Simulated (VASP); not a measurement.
A convergence study with VASP on NaBr (rock salt): a few settings are varied, all else stays as given below, so the limit is that of these other settings.

```yaml
crystal:
  lattice:
    - [0.00000, 2.98500, 2.98500]
    - [2.98500, 0.00000, 2.98500]
    - [2.98500, 2.98500, 0.00000]
  atoms:
    - { symbol: Na, position: [0.00000, 0.00000, 0.00000] }
    - { symbol: Br, position: [0.50000, 0.50000, 0.50000] }
```

The numbers are results of PBE GGA, VASP's PBE PAW potentials (set 64) (plane waves; VASP 6.6.1), not measurements. The last row used: 550 eV cut-off, 15×15×15 Γ-centred mesh, second-order Methfessel-Paxton smearing of 0.40 eV, potentials Na_pv Br.

Gaps are read on the run's mesh, which can miss a band edge.

```csv
setting,E (eV/atom),pressure (GPa),gap on the mesh (eV),irreducible k-points
"ISMEAR = -1, SIGMA = 0.01, 4×4×4 mesh",-3.0566,0.74,4.158,8
"ISMEAR = -1, SIGMA = 0.2, 4×4×4 mesh",-3.0566,0.74,4.158,8
"ISMEAR = 0, SIGMA = 0.01, 4×4×4 mesh",-3.0566,0.74,4.158,8
"ISMEAR = 0, SIGMA = 0.2, 4×4×4 mesh",-3.0566,0.74,4.158,8
"ISMEAR = 1, SIGMA = 0.01, 4×4×4 mesh",-3.0566,0.74,4.158,8
"ISMEAR = 1, SIGMA = 0.2, 4×4×4 mesh",-3.0567,0.70,4.158,8
"ISMEAR = 2, SIGMA = 0.01, 4×4×4 mesh",-3.0566,0.74,4.158,8
"ISMEAR = 2, SIGMA = 0.2, 4×4×4 mesh",-3.0567,0.72,4.158,8
"ISMEAR = -1, SIGMA = 0.05, 9×9×9 mesh",-3.0583,0.70,4.159,35
"ISMEAR = -1, SIGMA = 0.2, 9×9×9 mesh",-3.0583,0.70,4.159,35
"ISMEAR = 0, SIGMA = 0.05, 9×9×9 mesh",-3.0583,0.70,4.159,35
"ISMEAR = 0, SIGMA = 0.2, 9×9×9 mesh",-3.0583,0.70,4.159,35
"ISMEAR = 1, SIGMA = 0.05, 9×9×9 mesh",-3.0583,0.70,4.159,35
"ISMEAR = 1, SIGMA = 0.2, 9×9×9 mesh",-3.0583,0.66,4.160,35
"ISMEAR = 2, SIGMA = 0.05, 9×9×9 mesh",-3.0583,0.70,4.159,35
"ISMEAR = 2, SIGMA = 0.2, 9×9×9 mesh",-3.0582,0.69,4.160,35
"ISMEAR = -1, SIGMA = 0.05, 15×15×15 mesh",-3.0583,0.70,4.159,120
"ISMEAR = -1, SIGMA = 0.4, 15×15×15 mesh",-3.0571,0.71,4.160,120
"ISMEAR = 0, SIGMA = 0.05, 15×15×15 mesh",-3.0583,0.70,4.159,120
"ISMEAR = 0, SIGMA = 0.4, 15×15×15 mesh",-3.0583,0.70,4.159,120
"ISMEAR = 1, SIGMA = 0.05, 15×15×15 mesh",-3.0583,0.70,4.159,120
"ISMEAR = 1, SIGMA = 0.4, 15×15×15 mesh",-3.0558,0.58,4.163,120
"ISMEAR = 2, SIGMA = 0.05, 15×15×15 mesh",-3.0583,0.70,4.159,120
"ISMEAR = 2, SIGMA = 0.4, 15×15×15 mesh",-3.0571,0.60,4.162,120
```

NaBr is an insulator, so smearing far narrower than its gap should change nothing. The shifts in the Methfessel-Paxton rows (ISMEAR = 1 and 2) at large SIGMA are numerical artefacts: these occupations aren't monotonic in energy, so the Fermi level isn't unique and can settle near a band edge, where states get wrong partial occupations. Gaussian smearing (ISMEAR = 0) shows no such shift here. Fermi-Dirac smearing (ISMEAR = -1) has long tails, which shift the energy at the largest SIGMA. 

Left out are rungs that failed or repeat a setting and relaxations that didn't move; long series are thinned to 24 rows.

The compound is NaBr in the rock salt structure. The cell was not relaxed at this level.
